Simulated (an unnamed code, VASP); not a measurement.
**SiTe2: VASP beside the unnamed code**

Aim: how closely do two programs agree when they are given the same cell, functional and k mesh? Of the first pair: The structure shown is the start of the unnamed-code relaxation below; VASP solves that cell, so the two are compared at the walk's first step.

Program: the unnamed code. Level of theory: plane waves, with VASP 6.6.1 beside it; PBEsol. Results are calculated unless marked as measured.

## Step 1: The starting structure

The cell holds 3 atoms: 1 Si and 2 Te. Cell: a = 3.852 Å, b = 3.768 Å, c = 30.424 Å, α = 90.0°, β = 90.0°, γ = 120.7°. Vacuum lies along c.

## Step 2: unnamed code: relaxation, PBEsol

The unnamed code runs on its PAW soft_1 files.

The two programs are compared at the cell with which this relaxation starts, whose forces are those of its first step.

input.yaml reads:

```yaml
crystal:
  lattice:
    - [3.8517940671, 0.0, 0.0]
    - [-1.9258970336, 3.2385937012, 0.0]
    - [0.0, 0.0, 30.424]
  atoms:
    - { symbol: Si, position: [0.0, 0.0, 0.328687878] }
    - { symbol: Te, position: [0.3351465977, 0.6702931954, 0.3815029068] }
    - { symbol: Te, position: [0.6648534023, 0.3297068046, 0.2758728492] }
  periodic: [true, true, false]
kpoints:
  mp_grid: { grid: [15, 15, 1] }
hamiltonian:
  xc: pbesol
  pseudopotentials: { kind: paw, paw: { folder: soft_1 }, xc_functional: pbe }
scf:
  occupations: { method: methfessel_paxton, width: 0.2 }
output:
  forces: true
  stress: true
  eigenvalues: true
relax:
  adjacent_minimum: "off"
  f_tol: 0.001
  max_steps: 60
```

Run with:

```bash
> dft run input.yaml --threads 8 --pin off --max-ram 16384MiB --backend cpu --events-out ev --progress --plain --runs-dir out
```

Numbers of over 12 decimals in the logs are rounded to 6 here.

Log:

```text
Warning: output.stress: scf.convergence.dr2_threshold = 1e-9 eV (the default of a walk held to its f_tol) is looser than the 3e-10 eV advised for a printed stress (1e-10 eV for each atom of the cell: 3). What an SCF threshold leaves in a stress goes as its square root, and in the free energy as the threshold itself, and one threshold admits the most on a small cell: [figures from the program's tests cut] Every solve  [...]
Engine: dft, aarch64-unknown-linux-gnu
Pseudopotentials: kind: paw
Pseudopotential: Si, paw, valence charge 4, recommended cutoff 420 eV (normal), soft_1/Si.paw
Pseudopotential: Te, paw, valence charge 16, recommended cutoff 420 eV (normal), soft_1/Te.paw
Functional definition: PBEsol
  exchange = pbesol_x
  correlation = pbesol_c
Crystal: 3 atoms, lattice volume = 379.521 Å³
Basis set: ecut = 420 eV, 7433 PW (Γ), exchange–correlation on 54×54×432 points (8 copies of the dense FFT grid, shifted against one another)
Bands: 22, of which v1, the nominal top of the filled ones, is band 18 counted from 1 (17 counted from 0)
Symmetry: 4 space group operations
Space group: C2/m (ITA 12), of the structure as read, at distance tolerance 7.2e-5 Å
k-points: 64 of 225
Non-local potential: Si, projectors of the file, l = 0: 2, l = 1: 2, l = 2: 1
Non-local potential: Te, projectors of the file, l = 0: 2, l = 1: 2, l = 2: 2, l = 3: 1
PAW form: soft (Blöchl's): semilocal exchange-correlation on the pseudo side does not see the compensation charge
PAW frozen core: Si, regenerated for the run's functional, and the local potential with it (the file was generated under x = pbe(κ = 0.804, μ = 0.219515), c = pbe(β = 0.066725))
PAW frozen core: Te, regenerated for the run's functional, and the local potential with it (the file was generated under x = pbe(κ = 0.804, μ = 0.219515), c = pbe(β = 0.066725))
PAW one-centre angular grid: Si, 110 points (default); XC on 64 Gauss nodes
PAW one-centre angular grid: Te, 590 points (default); XC on 64 Gauss nodes
Initial density: superposition of atomic densities (neutral atoms: chi_scale 0, normalization atom)
Initial wavefunctions: pseudopotential atomic-orbital guess
Functional: x = pbesol(κ = 0.804, μ = 0.123457), c = pbesol(β = 0.046)
iter 1 solved again at ethr=1.39e-3 eV; its pass at ethr=3.10e-3 eV (dr2=5.01e-1 eV) is discarded
SCF iter   1: F=—  HF=-14424.654958 eV  |F-HF|=—  |Δ(HF+E_count)|=         —  Δρ=9.58e-3  dr2=5.13e-1  ethr=1.39e-3  ⟨swp⟩=1.7  Hψ=14028  notcnv=0
preconditioner: auto → LDOS  [metal: Δε(μ)=0.075 eV  Ē_g=8.465 eV  σ=0.200 eV  W_gap=0.29  n_scr=16 (ndim 8)  ℏωp=7.6 eV  f_vac=0.747  D(μ)=1.47/eV (n_scr^D=8)  β→1.0]
SCF iter   2: F=—  HF=-14424.577177 eV  |F-HF|=—  |Δ(HF+E_count)|=   7.78e-2  S|Δr|=    0.00e0  Δρ=3.34e-3  dr2=1.47e-1  ethr=1.39e-3  ⟨swp⟩=4.6  Hψ=3505  notcnv=0
SCF iter   3: F=—  HF=-14424.554420 eV  |F-HF|=—  |Δ(HF+E_count)|=   2.28e-2  S|Δr|=    0.00e0  Δρ=1.63e-3  dr2=2.36e-2  ethr=4.10e-4  ⟨swp⟩=3.9  Hψ=4102  notcnv=0
SCF iter   4: F=—  HF=-14424.549182 eV  |F-HF|=—  |Δ(HF+E_count)|=   5.24e-3  S|Δr|=    0.00e0  Δρ=2.77e-4  dr2=8.89e-4  ethr=6.55e-5  ⟨swp⟩=3.6  Hψ=3143  notcnv=0
SCF iter   5: F=—  HF=-14424.549019 eV  |F-HF|=—  |Δ(HF+E_count)|=   1.63e-4  S|Δr|=    0.00e0  Δρ=7.92e-5  dr2=4.72e-5  ethr=2.47e-6  ⟨swp⟩=3.9  Hψ=3167  notcnv=0
SCF iter   6: F=—  HF=-14424.549047 eV  |F-HF|=—  |Δ(HF+E_count)|=   2.80e-5  S|Δr|=    0.00e0  Δρ=1.39e-5  dr2=8.64e-7  ethr=1.31e-7  ⟨swp⟩=3.9  Hψ=3533  notcnv=0
SCF iter   7: F=-14424.549047 eV  HF=-14424.549047 eV  |F-HF|=5.50e-8  |Δ(HF+E_count)|=   5.03e-7  S|Δr|=    0.00e0  Δρ=3.65e-6  dr2=5.33e-8  ethr=2.78e-10  ⟨swp⟩=15.6  Hψ=10407  notcnv=0
SCF 1 converged in 7 iterations: F = -14424.549047 eV  dr2 = 5.33e-8
  greatest PAW one-centre occupation: 0.998 electrons in one spin orbital (limit 2), on the Te atom at site 2 (counted from 0), in its partial waves of l = 2
relax step   1: F+E_penalty+E_count = -14424.54904748 eV  Δ(F+E_penalty+E_count) = +0.000e0 eV  max|allowed force component| = 4.813e-2 eV/Å  Δτ_max = 0.0000 Å  (7 SCF iters, dr2 threshold 1.00e-7 eV, accepted)
[...]
relax step   2: F+E_penalty+E_count = -14424.54825148 eV  Δ(F+E_penalty+E_count) = +7.960e-4 eV  max|allowed force component| = 1.095e-1 eV/Å  Δτ_max = 0.0177 Å  (6 SCF iters, dr2 threshold 1.45e-7 eV, rejected (line search))
[...]
relax step   3: F+E_penalty+E_count = -14424.54941341 eV  Δ(F+E_penalty+E_count) = -3.659e-4 eV  max|allowed force component| = 9.119e-3 eV/Å  Δτ_max = 0.0069 Å  (5 SCF iters, dr2 threshold 1.00e-7 eV, accepted)
[...]
relax step   4: F+E_penalty+E_count = -14424.54944379 eV  Δ(F+E_penalty+E_count) = -3.038e-5 eV  max|allowed force component| = 1.812e-3 eV/Å  Δτ_max = 0.0027 Å  (4 SCF iters, dr2 threshold 5.20e-9 eV, accepted)
[...]
relax step   5: F+E_penalty+E_count = -14424.54944504 eV  Δ(F+E_penalty+E_count) = -1.248e-6 eV  max|allowed force component| = 3.681e-5 eV/Å  Δτ_max = 0.0006 Å  (4 SCF iters, accepted)
SCF converged after 4 iterations
Stability not checked: this state was not tested for a lower state beside it, because cold or Methfessel-Paxton smearing, or corrected tetrahedra, fill the levels in a way that the test cannot read (fill_not_monotonic; see scf.lower_state_search)
Free energy (F): -14424.549445 eV
Harris-Foulkes:  -14424.549445 eV  (|F-HF|=3.06e-9)
Internal energy: -14424.549077 eV  (E = F + TS)
E sigma→0 (E₀):  -14424.549353 eV
Entropy (-TS):   -0.000368 eV (-0.123 meV/atom)
Fermi energy:    -4.991575 eV
--- Per-component energies (eV) ---
  E_band       = -992.272627
  E_kinetic    = 386.251209
  E_local      = -57528.204519  (includes V_loc(G=0)·N_el)
  E_nonlocal   = 157.823885
  E_hartree    = 28518.479365
  E_xc         = -298.928861
  E_vxc        = -251.554569  (∫ρ·V_xc dr)
  E_paw        = -9684.296737  (= ΣΔE_a)
  E_vpaw       = -793.547784  (= ΣTr[D̂ρ^β])
  E_aug_tail   = 0.000213  (compensation charges beyond the density's cutoff)
  E_ewald      = 24023.545184
  E_core_change = 0.781183  (= ΣΔE_core)
  E_smearing   = -0.000368  (= −TS)
  E_closure    = -0.000000  (closes the sum)
  Σ components = -14424.549445   (vs F -14424.549445, Δ=0.00e0)
--- Forces (eV/Å), atoms counted from 1 ---
  atom   1  Si     0.00000000     0.00000000     0.00000000
  atom   2  Te    -0.00000000     0.00003681     0.00001793
  atom   3  Te     0.00000000    -0.00003681    -0.00001793
  max |Σ_I F_I| component: 1.58e-30 eV/Å
--- 2D stress c σ (N/m, compression-positive) ---
       -1.480566      -0.000000       0.000000
       -0.000000      -1.171636      -0.000000
        0.000000       0.000000       0.000000
  P = ½ c Tr σ = -1.3261 N/m
--- Band table (eV; the first three rows and the last of 64) ---
  k-point 0: bands = [... 14 lower, -5.7142, -5.4306, -5.0810, -4.9075, -3.6526, -2.0493, -1.7423, -1.5560]
  k-point 1: bands = [... 14 lower, -6.0771, -5.9850, -5.2706, -4.9455, -3.2204, -2.0167, -1.6747, -1.3725]
  k-point 2: bands = [... 14 lower, -6.6353, -6.4543, -6.0329, -4.8730, -3.0673, -2.0268, -1.4460, -0.7413]
  k-point 63: bands = [... 14 lower, -8.8082, -8.0144, -6.8780, -5.7158, -3.7031, -1.7816, -0.3980, 0.1985]
--- Relaxed structure (5 steps of the walk, 4 accepted, 0 SCFs on fresh bases) ---
  F+E_penalty+E_count = -14424.54944504 eV   max|allowed force component| = 3.681e-5 eV/Å
  cell:  # Å, volume = 379.5210 Å³
    - [3.8517940671, 2.973357601497765e-11, 0.0]
    - [-1.925897033575, 3.238594, 0.0]
    - [0.0, 0.0, 30.424]
  atoms:
    - { symbol: Si, position: [0, 0, 0.328687878] }
    - { symbol: Te, position: [0.336331, 0.672662, 0.381339] }
    - { symbol: Te, position: [0.663669, 0.327338, 0.276036] }
```

Wall time 21 s (8 threads of Arm Neoverse V2, shared host); peak memory 1.1 GiB.

## Step 3: VASP: single point, PBEsol, start cell, pair 1

The same cell, functional, mesh and smearing now go to VASP, with its own data sets.

Lines of VASP's logs that name or quote its potential files are left out.

INCAR reads:

```
SYSTEM = SiTe2
PREC = Accurate
ENCUT = 400
EDIFF = 1E-06
NELM = 120
ISMEAR = 1
SIGMA = 0.2
LREAL = .FALSE.
ALGO = Normal
GGA = PS
NBANDS = 14
LORBIT = 11
LWAVE = .FALSE.
LCHARG = .FALSE.
ISIF = 2
LDIPOL = .TRUE.
IDIPOL = 3
DIPOL = 0.5 0.5 0.329
LVHAR = .TRUE.
LASPH = .TRUE.
GGA_COMPAT = .FALSE.
NELMDL = -8
KPAR = 2
```

POSCAR reads:

```
SiTe2
1.0
    3.8517940671      0.0000000000      0.0000000000
   -1.9258970336      3.2385937012      0.0000000000
    0.0000000000      0.0000000000     30.4240000000
Si Te
1 2
Direct
    0.0000000000      0.0000000000      0.3286878780
    0.3351466023      0.6702932046      0.3815028925
    0.6648533977      0.3297067953      0.2758728635
```

KPOINTS reads:

```
Automatic mesh
0
Gamma
15 15 1
0 0 0
```

Potentials, in the order of the species: Si and Te (PBE family, release 64).

Run with:

```bash
> mpirun -np 2 vasp_std
```

Log:

```text
[banner, memory and clock lines left out]
running    2 mpi-ranks, on    1 nodes
 distrk:  each k-point on    1 cores,    2 groups
 distr:  one band on    1 cores,    1 groups

 POSCAR found type information on POSCAR SiTe
 POSCAR found :  2 types and       3 ions
|                                                                             |
|               ----> ADVICE to this user running VASP <----                  |
|                                                                             |
|     You enforced a specific xc type in the INCAR file but a different       |
|     [... a line on the potential file left out ...]
|     I HOPE YOU KNOW WHAT YOU ARE DOING!                                     |
|                                                                             |

 LDA part: xc-table for (Slater+PW92), standard interpolation
 POSCAR, INCAR and KPOINTS ok, starting setup
 FFT: planning ... GRIDC
 FFT: planning ... GRID_SOFT
 FFT: planning ... GRID
 WAVECAR not read
 entering main loop
       N       E                     dE             d eps       ncg     rms          rms(c)
DAV:   1     0.962373101740E+02    0.96237E+02   -0.37777E+03  1792   0.610E+02
DAV:   2    -0.341667768450E+01   -0.99654E+02   -0.93485E+02  3092   0.118E+02
DAV:   3    -0.124774997911E+02   -0.90608E+01   -0.89044E+01  2382   0.448E+01
DAV:   4    -0.127445412324E+02   -0.26704E+00   -0.26596E+00  2464   0.969E+00
DAV:   5    -0.127548485271E+02   -0.10307E-01   -0.10303E-01  2976   0.201E+00
DAV:   6    -0.127549571857E+02   -0.10866E-03   -0.10866E-03  2604   0.168E-01
DAV:   7    -0.127549621272E+02   -0.49415E-05   -0.49411E-05  2968   0.322E-02
DAV:   8    -0.127549622224E+02   -0.95154E-07   -0.95254E-07  2146   0.346E-03    0.910E+00
DAV:   9    -0.126752999068E+02    0.79662E-01   -0.59327E-02  2416   0.160E+00    0.502E+00
DAV:  10    -0.126454179214E+02    0.29882E-01   -0.62740E-02  2434   0.142E+00    0.417E-01
DAV:  11    -0.126452075912E+02    0.21033E-03   -0.67054E-03  2350   0.506E-01    0.303E-01
DAV:  12    -0.126451041047E+02    0.10349E-03   -0.67612E-04  2830   0.155E-01    0.153E-01
DAV:  13    -0.126448527326E+02    0.25137E-03   -0.51331E-04  2380   0.126E-01    0.130E-01
DAV:  14    -0.126449446743E+02   -0.91942E-04   -0.59535E-05  2224   0.483E-02    0.357E-02
[...]
DAV:  18    -0.126451986716E+02   -0.85080E-04   -0.63053E-06  2056   0.993E-03    0.228E-03
DAV:  19    -0.126452091019E+02   -0.10430E-04   -0.21813E-07  1856   0.230E-03    0.121E-03
DAV:  20    -0.126452372985E+02   -0.28197E-04   -0.16623E-06  1948   0.396E-03    0.129E-03
DAV:  21    -0.126452409826E+02   -0.36840E-05   -0.45630E-08  1940   0.916E-04    0.743E-04
DAV:  22    -0.126452470970E+02   -0.61144E-05   -0.13735E-07  1712   0.107E-03    0.317E-04
DAV:  23    -0.126452487120E+02   -0.16150E-05   -0.40956E-08  1904   0.559E-04    0.256E-04
DAV:  24    -0.126452501009E+02   -0.13889E-05   -0.14751E-08  1796   0.365E-04    0.158E-04
DAV:  25    -0.126452507261E+02   -0.62524E-06   -0.55424E-09  1754   0.235E-04
   1 F= -.12645251E+02 E0= -.12645216E+02  d E =-.105621E-03
```

Parts of OUTCAR (step 3):

```text
ion  position               nearest neighbor table
   1  0.000  0.000  0.329-   2 2.70   3 2.70   3 2.73   2 2.73   3 2.73   2 2.73
   2  0.335  0.670  0.382-   1 2.70   1 2.73   1 2.73
   3  0.665  0.330  0.276-   1 2.70   1 2.73   1 2.73

  LATTYP: Found a base centered orthorhombic cell.
 ALAT       =     3.8517940671
 B/A-ratio  =     1.6816027258
 C/A-ratio  =     7.8986569557

 Subroutine GETGRP returns: Found  4 space group operations
 (whereof  2 operations were pure point group operations)

The static configuration has the point symmetry C_1h.
 The point group associated with its full space group is C_2h.

 Found     64 irreducible k-points:

   k-points           NKPTS =     64   k-points in BZ     NKDIM =     64   number of bands    NBANDS=     14

   dimension x,y,z NGX =    28 NGY =   28 NGZ =  200
   dimension x,y,z NGXF=    56 NGYF=   56 NGZF=  400

   ENCUT  =  400.0 eV  29.40 Ry    5.42 a.u.   6.28  6.14 49.61*2*pi/ulx,y,z

   NELECT =      16.0000    total number of electrons

 k-points in reciprocal lattice and weights: Automatic mesh
   0.00000000  0.00000000  0.00000000       0.004
   0.06666667 -0.00000000  0.00000000       0.018
   0.13333333 -0.00000000  0.00000000       0.018
   0.20000000  0.00000000  0.00000000       0.018
   0.26666667 -0.00000000  0.00000000       0.018
   0.33333333  0.00000000  0.00000000       0.018
   0.40000000  0.00000000  0.00000000       0.018
   0.46666667  0.00000000  0.00000000       0.018
   0.00000000  0.06666667  0.00000000       0.009
[...]
0.00000000  0.46666667  0.00000000       0.009
   0.06666667  0.46666667  0.00000000       0.009

 dipolmoment           0.000000      0.000000      0.000002 electrons x Angstroem

 average (electrostatic) potential at core
       1 -92.3677       2 -96.5327       3 -96.5327

 E-fermi :  -2.5649

 k-point     1 :       0.0000    0.0000    0.0000
  band No.  band energies     occupation
    ...
      3      -8.5573      2.00000
      4      -4.3433      2.00000
      5      -3.2520      2.00001
      6      -3.0184      2.00614
      7      -2.6459      1.62699
      8      -2.4725      0.30314
      9      -1.2304     -0.00000
     10       0.3617     -0.00000
     11       0.6499     -0.00000
     12       0.9047     -0.00000
    ...

 k-point     2 :       0.0667   -0.0000    0.0000
  band No.  band energies     occupation
    ...
      3      -8.5426      2.00000
      4      -4.3221      2.00000
      5      -3.8829      2.00000
      6      -3.3410      2.00000
      7      -2.8574      2.05857
      8      -2.3685     -0.04631
      9      -0.8140     -0.00000
     10       0.4933     -0.00000
     11       0.7011     -0.00000
     12       1.0085     -0.00000
    ...

 k-point     3 :       0.1333   -0.0000    0.0000
  band No.  band energies     occupation
    ...
      3      -8.5198      2.00000
      4      -4.9880      2.00000
      5      -4.2467      2.00000
      6      -3.8018      2.00000
      7      -3.5602      2.00000
      8      -2.2767     -0.06034
      9      -0.5934     -0.00000
     10       0.4621     -0.00000
     11       1.0511     -0.00000
     12       1.6175      0.00000
    ...

  Total       -1.1793598     -0.8470370     -0.0599885      0.0000000      0.0713681     -0.0000000
  in kB       -4.9787587     -3.5758323     -0.2532461      0.0000000      0.3012861     -0.0000000
  external PRESSURE =      -2.9359457 kB  Pullay stress =       0.0000000 kB

  energy-cutoff  :      400.00
  volume of cell :      379.52
      direct lattice vectors                 reciprocal lattice vectors
     3.851794067  0.000000000  0.000000000     0.259619279  0.154387999  0.000000000
    -1.925897034  3.238593701  0.000000000     0.000000000  0.308775997  0.000000000
     0.000000000  0.000000000 30.424000000     0.000000000  0.000000000  0.032868788

 POSITION                                       TOTAL-FORCE (eV/Angst)
 -----------------------------------------------------------------------------------
      0.00000      0.00000     10.00000         0.000000      0.000000      0.000000
     -0.00000      2.17081     11.60684        -0.000000      0.022218     -0.014914
      1.92590      1.06779      8.39316         0.000000     -0.022218      0.014914
 -----------------------------------------------------------------------------------
    total drift:                               -0.000000      0.000000      0.000017

  FREE ENERGIE OF THE ION-ELECTRON SYSTEM (eV)
  ---------------------------------------------------
  free  energy   TOTEN  =       -12.6452507261 eV

  energy  without entropy=      -12.6451451055  energy(sigma->0) =      -12.64521552

 vacuum level on the upper side and lower side of the slab         2.422         2.422

 total charge
# of ion       s       p       d       tot
------------------------------------------
    1        0.762   0.727   0.000   1.489
    2        1.397   1.934   0.040   3.372
    3        1.397   1.934   0.040   3.372
--------------------------------------------------
tot          3.556   4.596   0.080   8.232

[... 3 further parts left out ...]
```

The run ends at a pressure of -0.29 GPa, with forces up to 0.027 eV/Å.

## Step 4: Differences

Known differences besides the potentials themselves: the unnamed code cuts the interaction across the vacuum, VASP repeats the sheet with a dipole correction (LDIPOL); the data sets hold 36 valence electrons in the unnamed code (on its PAW soft_1 files) and 16 in VASP; the cutoff is 420 eV in the unnamed code and 400 eV in VASP; the unnamed code makes its cores anew for this functional, VASP keeps those of its PBE data sets. Total energies have different zeros and are not compared.

The largest component of a force difference here is 33 meV/Å. Where the cell holds vacuum, a pressure given here is an average over it and none of the material.

## Step 5: Other set-ups

Further runs change the set-up of one program: the unnamed code's method, potentials or start, or VASP's data sets, cutoff or form of LDA. The table gives that difference for each run.

```
                                                           run  r.m.s. force difference (meV/Å)
                                                      as above                               16
VASP with the data sets Si_sv_GW and Te and a cutoff of 720 eV                               16
```

## Step 6: unnamed code: relaxation, PBEsol

This run makes the geometry at which the two programs are then compared.

The structure compared here is the end of the unnamed-code relaxation.

This is the run of step 2 again, met here at its other cell.

[end of part 1 of 2]

[Lines on the potential files, build, host, timing and source positions are cut from VASP's logs without a mark.]

[Logs are printed without paths, hosts, clocks, repeated set-up lines and the standing remarks that a program may print on its own settings, such as how far it seeks lower states.]

[Hosts, paths, dates, database ids (printed as entryN), source tags and the programs' standing remarks are cut or masked in the printed files.]

[VASP runs that did not converge can be left out without a line of their own.]
